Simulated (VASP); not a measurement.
# TiSe: vacancies and antisites compared, part 4 of 9

Which native defect is cheapest in TiSe, and how does that change with the growth condition? The start is a cell from a database of measured crystal structures.

VASP 6.6.1, plane waves and PAW; the level of theory is named at each step.

Still holding for the runs below: The k-mesh is coarse for a metal.

So far. Step 4 (Reference Se): The run ended after 21 ionic steps, 0.127 eV below its first step, once forces and stress met EDIFFG = -0.02. Step 4 (Reference Se): Energy at zero smearing: -11.54989 eV.

## (5) Reference Ti

This step: PBEsol; plane waves and PAW (Ti) (VASP 6.6.1).

System of this step: Ti. It takes space group P6_3/mmc (No. 194, hexagonal). Conventional cell: a = 2.950 Å, b = 2.950 Å, c = 4.685 Å, α = 90.00°, β = 90.00°, γ = 120.00°. Nearest to Ti lie 12 Ti at 2.90 to 2.95 Å.

The reference for Ti is its crystal, relaxed at the cutoff of the large cell.

File INCAR:

```
SYSTEM = Ti
PREC = Normal
ENCUT = 300
EDIFF = 1E-05
NELM = 120
ISMEAR = 1
SIGMA = 0.1
LREAL = Auto
ALGO = Fast
GGA = PS
NBANDS = 10
LORBIT = 11
LWAVE = .FALSE.
LCHARG = .FALSE.
KPAR = 8
IBRION = 2
NSW = 25
ISIF = 3
EDIFFG = -0.02
POTIM = 0.4
```

File POSCAR:

```
Ti
1.0
    2.9500000000      0.0000000000      0.0000000000
   -1.4750000000      2.5547749412      0.0000000000
    0.0000000000      0.0000000000      4.6846000000
Ti
2
Direct
    0.0000000000      0.0000000000      0.0000000000
    0.3333333333      0.6666666667      0.5000000000
```

File KPOINTS:

```
Automatic mesh
0
Gamma
10 10 6
0 0 0
```

PAW data sets: Ti (PBE family, release 64).

On the command line:

```
$ mpirun -np 8 vasp_std
```

Log:

```text
[banner, memory and clock lines left out]
running    8 mpi-ranks, on    1 nodes
 distrk:  each k-point on    1 cores,    8 groups
 distr:  one band on    1 cores,    1 groups

 POSCAR found type information on POSCAR Ti
 POSCAR found :  1 types and       2 ions
 [... a notice as in an earlier step ...]

 [... a notice as in an earlier step ...]

 [... a notice as in an earlier step ...]

 LDA part: xc-table for (Slater+PW92), standard interpolation
 POSCAR, INCAR and KPOINTS ok, starting setup
 FFT: planning ... GRIDC
 FFT: planning ... GRID_SOFT
 FFT: planning ... GRID
 WAVECAR not read
 entering main loop
       N       E                     dE             d eps       ncg     rms          rms(c)
DAV:   1     0.407828836475E+01    0.40783E+01   -0.23567E+03  1120   0.454E+02
DAV:   2    -0.181471492207E+02   -0.22225E+02   -0.21279E+02  1146   0.923E+01
DAV:   3    -0.189586152832E+02   -0.81147E+00   -0.79476E+00  1586   0.193E+01
DAV:   4    -0.189669954671E+02   -0.83802E-02   -0.83551E-02  1390   0.172E+00
DAV:   5    -0.189670169537E+02   -0.21487E-04   -0.21486E-04  1332   0.724E-02    0.157E+01
RMM:   6    -0.167383516663E+02    0.22287E+01   -0.42096E+00  1120   0.194E+01    0.398E+00
RMM:   7    -0.165010386964E+02    0.23731E+00   -0.20244E+00  1121   0.908E+00    0.120E+00
RMM:   8    -0.165067788360E+02   -0.57401E-02   -0.29173E-01  1120   0.540E+00    0.740E-01
RMM:   9    -0.165120231085E+02   -0.52443E-02   -0.11730E-01  1121   0.215E+00    0.500E-01
RMM:  10    -0.165096071065E+02    0.24160E-02   -0.31930E-02  1120   0.179E+00    0.820E-02
RMM:  11    -0.165099788951E+02   -0.37179E-03   -0.47749E-03  1128   0.295E-01    0.257E-02
RMM:  12    -0.165099869747E+02   -0.80797E-05   -0.28516E-04  1100   0.965E-02    0.382E-02
RMM:  13    -0.165099850388E+02    0.19359E-05   -0.54346E-05  1005   0.518E-02
   1 F= -.16509985E+02 E0= -.16509376E+02  d E =-.165100E+02
 curvature:   0.00 expect dE= 0.000E+00 dE for cont linesearch  0.000E+00
 trial: gam= 0.00000 g(F)=  0.528E-47 g(S)=  0.146E+00 ort = 0.000E+00 (trialstep = 0.100E+01)
 search vector abs. value=  0.146E+00
 bond charge predicted
       N       E                     dE             d eps       ncg     rms          rms(c)
DAV:   1    -0.165958001714E+02   -0.85813E-01   -0.36776E+00  1120   0.194E+01    0.305E+00
RMM:   2    -0.165590531446E+02    0.36747E-01   -0.55024E-02  1120   0.213E+00    0.120E+00
RMM:   3    -0.165532072904E+02    0.58459E-02   -0.26413E-02  1120   0.922E-01    0.186E-01
RMM:   4    -0.165531228356E+02    0.84455E-04   -0.38075E-03  1120   0.614E-01    0.240E-01
RMM:   5    -0.165539701681E+02   -0.84733E-03   -0.37266E-03  1129   0.419E-01    0.364E-01
RMM:   6    -0.165532532475E+02    0.71692E-03   -0.25613E-03  1120   0.544E-01    0.675E-02
RMM:   7    -0.165532464933E+02    0.67541E-05   -0.14531E-04  1111   0.734E-02    0.175E-02
RMM:   8    -0.165532482206E+02   -0.17272E-05   -0.15075E-05   777   0.289E-02
   2 F= -.16553248E+02 E0= -.16552686E+02  d E =-.432632E-01
[...]
3 F= -.16563255E+02 E0= -.16562588E+02  d E =-.532702E-01
[...]
4 F= -.16563238E+02 E0= -.16562568E+02  d E =-.532528E-01
[...]
5 F= -.16563508E+02 E0= -.16562911E+02  d E =-.270570E-03
 ZBRENT: can't locate minimum, use default step
 trial-energy change:   -0.000271  1 .order   -0.000273   -0.000310   -0.000236
 step:   3.7540(harm=  3.9328)  dis= 0.00000  next Energy=   -16.563887 (dE=-0.649E-03)
 bond charge predicted
       N       E                     dE             d eps       ncg     rms          rms(c)
DAV:   1    -0.165640076810E+02   -0.49315E-03   -0.47665E-02  1120   0.133E+00    0.841E-02
RMM:   2    -0.165638535965E+02    0.15408E-03   -0.18232E-04  1111   0.119E-01    0.444E-02
RMM:   3    -0.165637973259E+02    0.56271E-04   -0.64926E-05  1066   0.500E-02    0.341E-03
RMM:   4    -0.165637972521E+02    0.73808E-07   -0.61727E-06   697   0.152E-02
   6 F= -.16563797E+02 E0= -.16563443E+02  d E =-.559390E-03
 curvature:  -1.92 expect dE=-0.708E-04 dE for cont linesearch -0.234E-04
 trial: gam= 0.00000 g(F)=  0.499E-68 g(S)=  0.369E-04 ort =-0.628E-04 (trialstep = 0.150E+01)
 search vector abs. value=  0.369E-04
 reached required accuracy - stopping structural energy minimisation
```

Wall time 3.8 s (8 MPI ranks of AMD EPYC 7R43, shared host); peak memory 0.61 GiB.

Parts of OUTCAR (step 5):

```text
   k-points           NKPTS =     56   k-points in BZ     NKDIM =     56   number of bands    NBANDS=     10

   ENCUT  =  300.0 eV  22.05 Ry    4.70 a.u.   4.17  4.17  6.62*2*pi/ulx,y,z

   NELECT =       8.0000    total number of electrons

 E-fermi :   3.2240

 k-point     1 :       0.0000    0.0000    0.0000
  band No.  band energies     occupation
      1      -3.0213      2.00000
      2       0.4489      2.00000
      3       4.0094     -0.00000
      4       4.0094     -0.00000
      5       4.2106     -0.00000
      6       4.2113     -0.00000
      7       4.5628     -0.00000
    ...

  Total       -0.0309000     -0.0309000      0.0007583      0.0000000     -0.0000000      0.0000000
  in kB       -1.4960648     -1.4960648      0.0367164      0.0000000     -0.0000000      0.0000000
  external PRESSURE =      -0.9851377 kB  Pullay stress =       0.0000000 kB

 POSITION                                       TOTAL-FORCE (eV/Angst)
 -----------------------------------------------------------------------------------
     -1.44981      2.51115      4.54471         0.000000     -0.000000      0.000000
     -0.00000      1.67410      2.27235        -0.000000      0.000000      0.000000
 -----------------------------------------------------------------------------------
    total drift:                               -0.000000      0.000000     -0.000000

  FREE ENERGIE OF THE ION-ELECTRON SYSTEM (eV)
  ---------------------------------------------------
  free  energy   TOTEN  =       -16.5637972521 eV

  energy  without entropy=      -16.5627330003  energy(sigma->0) =      -16.56344250

[... 1 part as in an earlier step ...]

[... 15 further parts left out ...]
```

CONTCAR:

```
Ti
   1.00000000000000
     2.8996213802125164    0.0000000000000000   -0.0000000000000000
    -1.4498106901062582    2.5111457766545917    0.0000000000000000
     0.0000000000000000   -0.0000000000000000    4.5447070278991175
  Ti
     2
Direct
     0.0000000000000000    1.0000000000000000    1.0000000000000000
     0.3333333332999970    0.6666666667000030    0.5000000000000000
```

The run keeps the 24 symmetry operations of its start, so it cannot find a distortion of lower symmetry.

The steps of the relaxation:

| step | energy less that of the first step (eV) | largest force (eV/Å) | pressure (GPa) | volume (Å³) |
| --- | --- | --- | --- | --- |
| 1 | 0.0000 | 0.0000 | -7.21 | 35.31 |
| 2 | -0.0433 | 0.0000 | 3.68 | 32.16 |
| 3 | -0.0533 | 0.0000 | 0.02 | 33.06 |
| 4 | -0.0533 | 0.0000 | -0.14 | 33.10 |
| 5 | -0.0535 | 0.0000 | -0.13 | 33.10 |
| 6 | -0.0538 | 0.0000 | -0.10 | 33.09 |

| conventional cell, symmetrised | before | after | change |
| --- | --- | --- | --- |
| a (Å) | 2.950 | 2.900 | -1.7 % |
| b (Å) | 2.950 | 2.900 | -1.7 % |
| c (Å) | 4.685 | 4.545 | -3.0 % |
| volume (Å³/atom) | 17.65 | 16.55 | -6.3 % |

Final coordinates:

```xyz
2
Lattice="2.8996 0.0000 0.0000 -1.4498 2.5111 0.0000 0.0000 0.0000 4.5447" Properties=species:S:1:pos:R:3 pbc="T T T"
Ti    0.0000    0.0000    0.0000
Ti    0.0000    1.6741    2.2724
```

Numbers from this step:

```yaml
electronic_cycles: 36
electrons: 8
free_energy_toten: -16.56 eV
energy_at_zero_smearing: -16.56 eV
fermi_energy: 3.224 eV
labelled_metallic_from_the_levels_on_this_mesh: yes
```

The run ended after 6 ionic steps, 0.054 eV below its first step, once forces and stress met EDIFFG = -0.02.

Energy at zero smearing: -16.56344 eV.

(Part 4 of 9 ends here.)

[Lines on the potential files, build, host, timing and source positions are cut from VASP's logs without a mark.]

[Logs are printed without paths, hosts, clocks, repeated set-up lines and the standing remarks that a program may print on its own settings, such as how far it seeks lower states.]

[Hosts, paths, dates, database ids (printed as entryN), source tags and the programs' standing remarks are cut or masked in the printed files.]

[In band tables of VASP the shares of atoms and orbitals are scaled to a sum of 1 inside the atoms' spheres.]

[Runs that stopped without an error message from VASP are left out.]
